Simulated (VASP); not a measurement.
OSZICAR of a VASP run on HgTe (zinc blende):

### OSZICAR
```
       N       E                     dE             d eps       ncg     rms          rms(c)
DAV:   1     0.107633671807E+03    0.10763E+03   -0.81430E+03  1238   0.117E+03
DAV:   2    -0.833231892854E+00   -0.10847E+03   -0.10320E+03  1347   0.270E+02
DAV:   3    -0.516898085948E+01   -0.43357E+01   -0.43209E+01  1507   0.559E+01
DAV:   4    -0.521061212128E+01   -0.41631E-01   -0.41622E-01  1654   0.515E+00
DAV:   5    -0.521075000416E+01   -0.13788E-03   -0.13788E-03  1502   0.263E-01    0.978E+00
DAV:   6    -0.498061266786E+01    0.23014E+00   -0.53790E-01  1397   0.115E+01    0.742E+00
DAV:   7    -0.496373700082E+01    0.16876E-01   -0.12886E-01  1370   0.301E+00    0.233E+00
DAV:   8    -0.496076160340E+01    0.29754E-02   -0.15726E-02  1282   0.179E+00    0.684E-01
DAV:   9    -0.496043903821E+01    0.32257E-03   -0.93609E-04  1362   0.376E-01    0.188E-01
DAV:  10    -0.496042564590E+01    0.13392E-04   -0.80268E-05  1508   0.902E-02    0.596E-02
DAV:  11    -0.496042748305E+01   -0.18371E-05   -0.26091E-05  1357   0.621E-02    0.412E-02
DAV:  12    -0.496042586654E+01    0.16165E-05   -0.48186E-06  1277   0.278E-02    0.155E-02
DAV:  13    -0.496042586221E+01    0.43372E-08   -0.39257E-07   636   0.415E-03
   1 F= -.30384167E+01 E0= -.30384746E+01  d E =-.303842E+01
```

Problem. Which electronic solver shows in the log?

Solution. It is blocked Davidson (ALGO = Normal, or the opening steps of other solvers). The INCAR had ALGO = Normal.

Problem. Can the final energy be trusted as converged?

Solution. Self-consistency was reached. It stopped with EDIFF = 1E-6, NELM = 100, NSW = 40 and EDIFFG = -0.02 after 1 ionic step (LDA (Ceperley-Alder, Perdew-Zunger), plane waves, VASP's LDA PAW potentials (set 64)).

The compound is HgTe in the zinc blende structure. This run relaxes it under an external pressure of 5 GPa (PSTRESS = 50), starting from a cell already relaxed at that pressure. The F and E0 on the last line therefore include the PV term: F is an enthalpy, and lies above the electronic energy of the last DAV line.
